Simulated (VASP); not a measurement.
Calculation: PBE GGA, VASP's PBE PAW potentials (set 64) (plane waves; VASP).

The input files of a VASP run:

File POSCAR:
```
Sn27Se26
1.0
  0.0000000000   9.0755871008   9.0755871008
  9.0755871008   0.0000000000   9.0755871008
  9.0755871008   9.0755871008   0.0000000000
Sn Se
27 26
Direct
  0.0000000000   0.0000000000   0.0000000000
  0.0000000000   0.0000000000   0.3333330000
  0.0000000000   0.0000000000   0.6666670000
  0.0000000000   0.3333330000   0.0000000000
  0.0000000000   0.3333330000   0.3333330000
  0.0000000000   0.3333330000   0.6666670000
  0.0000000000   0.6666670000   0.0000000000
  0.0000000000   0.6666670000   0.3333330000
  0.0000000000   0.6666670000   0.6666670000
  0.3333330000   0.0000000000   0.0000000000
  0.3333330000   0.0000000000   0.3333330000
  0.3333330000   0.0000000000   0.6666670000
  0.3333330000   0.3333330000   0.0000000000
  0.3333330000   0.3333330000   0.3333330000
  0.3316830000   0.3372140000   0.6651220000
  0.3333330000   0.6666670000   0.0000000000
  0.3343170000   0.6654650000   0.3364270000
  0.3336630000   0.6673730000   0.6637590000
  0.6666670000   0.0000000000   0.0000000000
  0.6666670000   0.0000000000   0.3333330000
  0.6666670000   0.0000000000   0.6666670000
  0.6666670000   0.3333330000   0.0000000000
  0.6676680000   0.3333530000   0.3317340000
  0.6678380000   0.3341190000   0.6668020000
  0.6666670000   0.6666670000   0.0000000000
  0.6705040000   0.6638360000   0.3342710000
  0.6666670000   0.6666670000   0.6666670000
  0.1666670000   0.1666670000   0.1666670000
  0.1666670000   0.1666670000   0.5000000000
  0.1666670000   0.1666670000   0.8333330000
  0.1666670000   0.5000000000   0.1666670000
  0.1666670000   0.5000000000   0.5000000000
  0.1666670000   0.5000000000   0.8333330000
  0.1666670000   0.8333330000   0.1666670000
  0.1666670000   0.8333330000   0.5000000000
  0.1666670000   0.8333330000   0.8333330000
  0.5000000000   0.1666670000   0.1666670000
  0.5000000000   0.1666670000   0.5000000000
  0.5000000000   0.1666670000   0.8333330000
  0.5000000000   0.5000000000   0.1666670000
  0.5000000000   0.5000000000   0.8333330000
  0.5000000000   0.8333330000   0.1666670000
  0.5000000000   0.8333330000   0.5000000000
  0.5000000000   0.8333330000   0.8333330000
  0.8333330000   0.1666670000   0.1666670000
  0.8333330000   0.1666670000   0.5000000000
  0.8333330000   0.1666670000   0.8333330000
  0.8333330000   0.5000000000   0.1666670000
  0.8333330000   0.5000000000   0.5000000000
  0.8333330000   0.5000000000   0.8333330000
  0.8333330000   0.8333330000   0.1666670000
  0.8333330000   0.8333330000   0.5000000000
  0.8333330000   0.8333330000   0.8333330000
```

KPOINTS:
```
Automatic mesh
0
Gamma
1 1 1
0 0 0
```

### INCAR
```
! general
SYSTEM  = Sn27Se26
PREC    = Normal
ENCUT   = 400
LREAL   = Auto
LASPH   = .TRUE.
ISYM    = 0
NELECT  = 262.0

! electronic loop
EDIFF   = 1E-5
NELM    = 100
NELMIN  = 4
ALGO    = Fast
LMAXMIX = 4

! smearing
ISMEAR  = 0
SIGMA   = 0.05

! functional
GGA     = PE

! ions
IBRION  = 2
NSW     = 60
ISIF    = 2
EDIFFG  = -0.03

! output
LWAVE   = .FALSE.
LCHARG  = .FALSE.
```

POTCAR, in this order: Sn Se (PBE.64 set). Program: vasp_gam.

The resulting files:

OSZICAR:
```
...
RMM:   6    -0.229732604366E+03    0.14708E-04   -0.59792E-05   266   0.115E-02    0.955E-03
RMM:   7    -0.229732606052E+03   -0.16857E-05   -0.39408E-05   233   0.703E-03
   2 F= -.22973261E+03 E0= -.22973261E+03  d E =-.385266E-01
       N       E                     dE             d eps       ncg     rms          rms(c)
DAV:   1    -0.229796121885E+03   -0.63518E-01   -0.40113E+00   360   0.371E+00    0.761E-01
RMM:   2    -0.229816027281E+03   -0.19905E-01   -0.28318E-01   333   0.989E-01    0.192E-01
RMM:   3    -0.229820717577E+03   -0.46903E-02   -0.55220E-02   373   0.382E-01    0.230E-01
RMM:   4    -0.229820555921E+03    0.16166E-03   -0.42352E-03   334   0.125E-01    0.148E-01
RMM:   5    -0.229820696000E+03   -0.14008E-03   -0.21827E-03   334   0.697E-02    0.435E-02
RMM:   6    -0.229820603195E+03    0.92804E-04   -0.47290E-04   342   0.318E-02    0.207E-02
RMM:   7    -0.229820614087E+03   -0.10892E-04   -0.25835E-04   346   0.174E-02    0.857E-03
RMM:   8    -0.229820613058E+03    0.10289E-05   -0.26433E-05   206   0.785E-03
   3 F= -.22982061E+03 E0= -.22982061E+03  d E =-.126534E+00
       N       E                     dE             d eps       ncg     rms          rms(c)
DAV:   1    -0.229764082815E+03    0.56531E-01   -0.16027E+01   316   0.741E+00    0.157E+00
RMM:   2    -0.229841456234E+03   -0.77373E-01   -0.11170E+00   333   0.198E+00    0.388E-01
RMM:   3    -0.229859687679E+03   -0.18231E-01   -0.21980E-01   376   0.770E-01    0.451E-01
RMM:   4    -0.229859054906E+03    0.63277E-03   -0.17132E-02   332   0.253E-01    0.288E-01
RMM:   5    -0.229859607942E+03   -0.55304E-03   -0.84551E-03   335   0.138E-01    0.940E-02
RMM:   6    -0.229859292701E+03    0.31524E-03   -0.16417E-03   343   0.614E-02    0.523E-02
RMM:   7    -0.229859302670E+03   -0.99694E-05   -0.11701E-03   360   0.374E-02    0.168E-02
RMM:   8    -0.229859302727E+03   -0.56545E-07   -0.12799E-04   310   0.174E-02    0.885E-03
RMM:   9    -0.229859305930E+03   -0.32032E-05   -0.50584E-05   235   0.968E-03
   4 F= -.22985931E+03 E0= -.22985931E+03  d E =-.165226E+00
       N       E                     dE             d eps       ncg     rms          rms(c)
DAV:   1    -0.229858474680E+03    0.82805E-03   -0.14659E+00   328   0.225E+00    0.456E-01
RMM:   2    -0.229865376817E+03   -0.69021E-02   -0.10072E-01   331   0.597E-01    0.117E-01
RMM:   3    -0.229867084179E+03   -0.17074E-02   -0.20577E-02   374   0.233E-01    0.143E-01
RMM:   4    -0.229867039824E+03    0.44355E-04   -0.16447E-03   330   0.761E-02    0.849E-02
RMM:   5    -0.229867088881E+03   -0.49057E-04   -0.75673E-04   334   0.414E-02    0.247E-02
RMM:   6    -0.229867064266E+03    0.24615E-04   -0.15908E-04   328   0.183E-02    0.153E-02
RMM:   7    -0.229867059787E+03    0.44788E-05   -0.12807E-04   301   0.120E-02    0.574E-03
RMM:   8    -0.229867059597E+03    0.18957E-06   -0.13609E-05   187   0.594E-03
   5 F= -.22986706E+03 E0= -.22986706E+03  d E =-.172980E+00
       N       E                     dE             d eps       ncg     rms          rms(c)
DAV:   1    -0.229894890971E+03   -0.27831E-01   -0.15529E+00   328   0.222E+00    0.505E-01
RMM:   2    -0.229903152714E+03   -0.82617E-02   -0.11506E-01   328   0.610E-01    0.150E-01
RMM:   3    -0.229905089898E+03   -0.19372E-02   -0.21333E-02   366   0.239E-01    0.131E-01
RMM:   4    -0.229905065519E+03    0.24378E-04   -0.19743E-03   335   0.815E-02    0.766E-02
RMM:   5    -0.229905143942E+03   -0.78423E-04   -0.86229E-04   331   0.444E-02    0.241E-02
RMM:   6    -0.229905109023E+03    0.34918E-04   -0.23082E-04   337   0.213E-02    0.158E-02
RMM:   7    -0.229905119726E+03   -0.10703E-04   -0.14852E-04   306   0.127E-02    0.808E-03
RMM:   8    -0.229905115940E+03    0.37865E-05   -0.28903E-05   213   0.749E-03
   6 F= -.22990512E+03 E0= -.22990512E+03  d E =-.380563E-01
       N       E                     dE             d eps       ncg     rms          rms(c)
DAV:   1    -0.229909287195E+03   -0.41675E-02   -0.13879E+00   328   0.210E+00    0.481E-01
RMM:   2    -0.229916483194E+03   -0.71960E-02   -0.10283E-01   327   0.576E-01    0.143E-01
RMM:   3    -0.229918243237E+03   -0.17600E-02   -0.19537E-02   366   0.227E-01    0.124E-01
RMM:   4    -0.229918231045E+03    0.12192E-04   -0.18046E-03   335   0.778E-02    0.708E-02
RMM:   5    -0.229918306479E+03   -0.75434E-04   -0.76967E-04   332   0.419E-02    0.228E-02
RMM:   6    -0.229918276193E+03    0.30286E-04   -0.21438E-04   339   0.203E-02    0.150E-02
RMM:   7    -0.229918286102E+03   -0.99092E-05   -0.12517E-04   296   0.117E-02    0.690E-03
RMM:   8    -0.229918283087E+03    0.30154E-05   -0.21587E-05   205   0.656E-03
   7 F= -.22991828E+03 E0= -.22991828E+03  d E =-.512235E-01
       N       E                     dE             d eps       ncg     rms          rms(c)
DAV:   1    -0.229927614236E+03   -0.93281E-02   -0.20389E+00   332   0.258E+00    0.577E-01
RMM:   2    -0.229938844662E+03   -0.11230E-01   -0.13306E-01   321   0.689E-01    0.112E-01
RMM:   3    -0.229941040513E+03   -0.21959E-02   -0.22524E-02   354   0.274E-01    0.163E-01
RMM:   4    -0.229941186522E+03   -0.14601E-03   -0.31504E-03   351   0.961E-02    0.137E-01
RMM:   5    -0.229941069634E+03    0.11689E-03   -0.10268E-03   324   0.518E-02    0.374E-02
RMM:   6    -0.229941094582E+03   -0.24947E-04   -0.22879E-04   346   0.231E-02    0.238E-02
RMM:   7    -0.229941070697E+03    0.23884E-04   -0.17905E-04   298   0.156E-02    0.989E-03
RMM:   8    -0.229941071870E+03   -0.11732E-05   -0.21126E-05   206   0.773E-03
   8 F= -.22994107E+03 E0= -.22994107E+03  d E =-.227888E-01
       N       E                     dE             d eps       ncg     rms          rms(c)
DAV:   1    -0.229929838544E+03    0.11232E-01   -0.36179E+00   316   0.343E+00    0.776E-01
RMM:   2    -0.229949903411E+03   -0.20065E-01   -0.23766E-01   322   0.917E-01    0.152E-01
RMM:   3    -0.229953833719E+03   -0.39303E-02   -0.40187E-02   357   0.364E-01    0.219E-01
RMM:   4    -0.229954039960E+03   -0.20624E-03   -0.52440E-03   350   0.125E-01    0.180E-01
RMM:   5    -0.229953848480E+03    0.19148E-03   -0.18798E-03   327   0.692E-02    0.485E-02
RMM:   6    -0.229953884451E+03   -0.35971E-04   -0.37433E-04   363   0.300E-02    0.324E-02
RMM:   7    -0.229953840456E+03    0.43995E-04   -0.26868E-04   314   0.191E-02    0.117E-02
RMM:   8    -0.229953844330E+03   -0.38736E-05   -0.31219E-05   222   0.923E-03
   9 F= -.22995384E+03 E0= -.22995384E+03  d E =-.355612E-01
       N       E                     dE             d eps       ncg     rms          rms(c)
DAV:   1    -0.229953007515E+03    0.83294E-03   -0.21246E-01   376   0.830E-01    0.183E-01
RMM:   2    -0.229954184073E+03   -0.11766E-02   -0.13712E-02   321   0.220E-01    0.375E-02
RMM:   3    -0.229954404096E+03   -0.22002E-03   -0.22185E-03   357   0.874E-02    0.539E-02
RMM:   4    -0.229954412835E+03   -0.87386E-05   -0.28033E-04   334   0.298E-02    0.427E-02
RMM:   5    -0.229954406197E+03    0.66372E-05   -0.10593E-04   294   0.167E-02    0.926E-03
RMM:   6    -0.229954406691E+03   -0.49321E-06   -0.12409E-05   186   0.678E-03
  10 F= -.22995441E+03 E0= -.22995441E+03  d E =-.361236E-01
       N       E                     dE             d eps       ncg     rms          rms(c)
DAV:   1    -0.229953787879E+03    0.61832E-03   -0.53024E-01   336   0.134E+00    0.338E-01
RMM:   2    -0.229956985337E+03   -0.31975E-02   -0.43614E-02   328   0.389E-01    0.667E-02
RMM:   3    -0.229957745823E+03   -0.76049E-03   -0.81677E-03   369   0.157E-01    0.902E-02
RMM:   4    -0.229957681128E+03    0.64695E-04   -0.72161E-04   332   0.518E-02    0.605E-02
RMM:   5    -0.229957668459E+03    0.12669E-04   -0.55652E-04   324   0.336E-02    0.170E-02
RMM:   6    -0.229957665971E+03    0.24886E-05   -0.76247E-05   266   0.141E-02
  11 F= -.22995767E+03 E0= -.22995767E+03  d E =-.325928E-02
```

### OUTCAR
```
------------------------ aborting loop because EDIFF is reached ----------------------------------------
  FORCE on cell =-STRESS in cart. coord.  units (eV):
  Direction    XX          YY          ZZ          XY          YZ          ZX
  --------------------------------------------------------------------------------------
  Total      -29.6587275    -29.6889297    -29.6364521     -0.0130151      0.0155031     -0.0000055
  in kB      -31.7840264    -31.8163928    -31.7601548     -0.0139478      0.0166140     -0.0000059
  external PRESSURE =     -31.7868580 kB  Pullay stress =       0.0000000 kB
  volume of cell :     1495.04
      direct lattice vectors                 reciprocal lattice vectors
     0.000000000  9.075587101  9.075587101    -0.055092855  0.055092855  0.055092855
     9.075587101  0.000000000  9.075587101     0.055092855 -0.055092855  0.055092855
     9.075587101  9.075587101  0.000000000     0.055092855  0.055092855 -0.055092855
 POSITION                                       TOTAL-FORCE (eV/Angst)
 -----------------------------------------------------------------------------------
     18.14290      9.08967      9.08836         0.004194     -0.002615     -0.001091
      3.06722      3.06815      0.00346        -0.004370     -0.001565      0.000724
      6.00973      6.00980      0.00227         0.001859      0.004825      0.001456
     12.14197      9.07666      3.07060        -0.004091      0.000583     -0.002341
      6.03356      3.04271      3.04380        -0.004186      0.004242      0.004186
      9.07588      6.01105      3.06903        -0.000360      0.008036      0.002622
     15.08476      9.07411      6.01139         0.000829      0.003119      0.006380
      9.07729      3.06816      6.01091        -0.000531      0.001085      0.009063
     12.11885     15.10847     15.11250         0.000731      0.001087     -0.000498
      9.07545      3.07365     12.14802        -0.000127     -0.001509     -0.001048
      3.04088      6.03606      3.04316         0.001984     -0.003353      0.004397
     15.07992      9.07787     12.14698         0.006498     -0.002363      0.000280
      3.04306      3.03970      6.03722        -0.000662      0.005322     -0.001897
      6.03689      6.03277      6.03614        -0.004724      0.003142      0.001770
      9.07513      9.07809      5.84490        -0.001278      0.001800      0.002001
     15.08275     12.14517      9.07929         0.004318     -0.000247     -0.001176
      9.07641      5.84829      9.07873        -0.004208     -0.000566      0.003288
     12.30798      9.07699      9.07902        -0.000020      0.001671      0.002144
      0.00306      6.01258      6.01477        -0.004054      0.001647      0.000671
      3.06381      9.07304      6.01377         0.000308      0.005131      0.005518
     15.11133     12.11554     15.11199        -0.004438      0.006096      0.000646
     12.14131     15.08606      9.07797        -0.000254      0.005457      0.001565
      5.83546      9.07656      9.07975         0.002323      0.003083      0.000073
      9.07541     12.31835      9.08103        -0.001457     -0.002802     -0.003670
     15.10985     15.11184     12.11856        -0.001557     -0.003290      0.004971
      9.07370      9.08035     12.31814        -0.000624     -0.004747     -0.004321
     12.11645     12.11837     12.11937         0.004865      0.002452      0.005599
      3.02253      3.02081      3.01998        -0.003449     -0.003805     -0.007120
      6.05445      6.05254      3.02029         0.003421      0.002272     -0.008377
      9.07623      9.07620      2.98195        -0.000368     -0.011043     -0.009926
      6.05410      3.02063      6.05294         0.004298     -0.006218     -0.001034
      9.07622      6.06795      6.06650         0.002861     -0.005471     -0.000353
     12.08272      9.07486      6.06738         0.003671     -0.006251     -0.000829
      9.07672      2.98541      9.07408         0.000780     -0.006260     -0.008717
     12.08290      6.06756      9.07322         0.005696     -0.004093     -0.004106
     15.16988      9.07336      9.07390         0.007327     -0.000316     -0.004781
      3.02272      6.05204      6.05022        -0.007135      0.001867      0.009396
      6.06894      9.07448      6.06887        -0.002484     -0.004480     -0.006030
      9.07489     12.08065      6.06900         0.002084      0.003183     -0.007114
      6.07005      6.06817      9.07368        -0.002057     -0.003559     -0.003809
     12.08286     12.08061      9.07264         0.000017      0.000943      0.002537
      9.07599      6.07039     12.08033         0.001392     -0.011074      0.004048
     12.08084      9.07395     12.08051         0.008527     -0.001433      0.004852
     15.12960     12.09697     12.09647         0.005886     -0.007348     -0.010047
      2.97696      9.07158      9.07439        -0.006066      0.003175     -0.004058
      6.06920     12.08034      9.07326         0.001527      0.001793      0.000358
      9.07905     15.17531      9.07327        -0.007091      0.008359     -0.003275
      6.07101      9.07338     12.08005        -0.006490      0.000785      0.004464
      9.07642     12.07856     12.07888        -0.000587      0.009509      0.005273
     12.09855     15.12792     12.09558        -0.006915      0.003765     -0.008887
      9.07628      9.07123     15.17424        -0.000941      0.005219      0.010082
     12.09720     12.09612     15.12796        -0.002207     -0.007356     -0.000950
     15.12960     15.12824     15.12690         0.007340      0.002113      0.007090
 -----------------------------------------------------------------------------------
    total drift:                               -0.012382     -0.005954      0.004703
  FREE ENERGIE OF THE ION-ELECTRON SYSTEM (eV)
  ---------------------------------------------------
  free  energy   TOTEN  =      -229.9576659706 eV

  energy  without entropy=     -229.9576659706  energy(sigma->0) =     -229.95766597

 reached required accuracy - stopping structural energy minimisation
```
(Selected blocks of OUTCAR.)

File CONTCAR:
```
Sn27Se26
   1.00000000000000
     0.0000000000000000    9.0755871008000000    9.0755871008000000
     9.0755871008000000    0.0000000000000000    9.0755871008000000
     9.0755871008000000    9.0755871008000000    0.0000000000000000
  Sn              Se
    27    26
Direct
     0.0019352775120743    0.9994719085518332    0.9996162122897229
     0.0002415919706895    0.0001391895855241    0.3378245695902760
     0.0001288354619653    0.0001209937437598    0.6620648310391305
     0.0002911176625482    0.3380448879382129    0.9998268192571063
     0.0029168716341476    0.3324659286604976    0.3323464220883300
     0.0002312225246306    0.3379319225385391    0.6621004014632462
     0.0000406604764616    0.6623285424085460    0.9997968320657264
     0.0000984609809082    0.6622180848224062    0.3379694745001924
     0.9972975130388875    0.6678836015632256    0.6674400049323078
     0.3386121839104958    0.9999257010811581    0.0000597406220881
     0.3326692398502568    0.0026434842736181    0.3324185515368477
     0.3385415470668137    0.9998821295863771    0.6617099085687660
     0.3324227948465601    0.3327927755812170    0.0025088604129523
     0.3323213629886733    0.3327750719836320    0.3324041143483767
     0.3221753490964785    0.3218491557500878    0.6781005420497638
     0.3383645527561384    0.6620430334215243    0.9998599239512752
     0.3223266313946849    0.6780194476717212    0.3220710449478429
     0.3221844835243444    0.6781933895176832    0.6779705563687471
     0.6624526521430999    0.0002889120713034    0.0000481851362798
     0.6623810429824979    0.0002502462419206    0.3373382556696374
     0.6675159769634109    0.9976096044198551    0.6674430130961921
     0.6623659400048992    0.3378965583605641    0.9999027344472400
     0.6787908791726445    0.3216678319704118    0.3213163927314515
     0.6789629821834395    0.3216372747630845    0.6783431081050677
     0.6677556923168378    0.6675365665527336    0.9973534439633410
     0.6790078110500080    0.6782753664320614    0.3215172364532303
     0.6677961095888991    0.6675850030751306    0.6674745722419748
     0.1662844930630349    0.1664741216133741    0.1665650567460382
     0.1662914758896341    0.1665016686794015    0.5006120592085571
     0.1642820740628560    0.1642858243101782    0.8357850350807421
     0.1663511582960097    0.5005962630056232    0.1664787428874168
     0.1684868297509571    0.4999552813121269    0.5001142225003816
     0.1685576382850656    0.4999810109181608    0.8313623337880921
     0.1643293605496398    0.8355047144605472    0.1646204612026684
     0.1684668749188718    0.8312719882157275    0.5000913873898811
     0.1640325219401721    0.8357814972382414    0.8357224390398288
     0.5002173540739028    0.1664300768216113    0.1666309943792678
     0.4999353304551803    0.1687671066267070    0.4999432085145936
     0.4999544302610057    0.1687622998012383    0.8311608824323690
     0.4997909959892209    0.4999983186801968    0.1688342646485141
     0.4997130788381368    0.4999619220661449    0.8313969874906051
     0.4999528382677256    0.8311271697868118    0.1689173045411313
     0.4998921490479454    0.8312076800263865    0.4999277115167609
     0.4993528468203051    0.8335052311886588    0.8335600151570925
     0.8357042096693328    0.1641641925643908    0.1638543828540444
     0.8310430385320664    0.1687003619798187    0.5000383386774249
     0.8357332144026390    0.1640118641062689    0.8363694186184196
     0.8309331869302844    0.5001152673072977    0.1688235086895334
     0.8308563085461204    0.5000639764782592    0.5000278435491347
     0.8332772201826170    0.4994833171781805    0.8336037522395447
     0.8357138285345173    0.8362707583897074    0.1638056364673220
     0.8333826828590193    0.8335022784831652    0.4994364029017672
     0.8333090767312462    0.8334591961951533    0.8336068576017465
```

The cell is charged, with a uniform compensating background. The supercell is sampled at Γ alone, which is coarse: total energies, pressure and levels can be off, energies of defects by several tenths of an eV.

The cell is a supercell with a defect, built from a database entry that may be metastable or hypothetical: vac_Se, charge +2. The run is not spin-polarised, so no state with unpaired spins was tried.
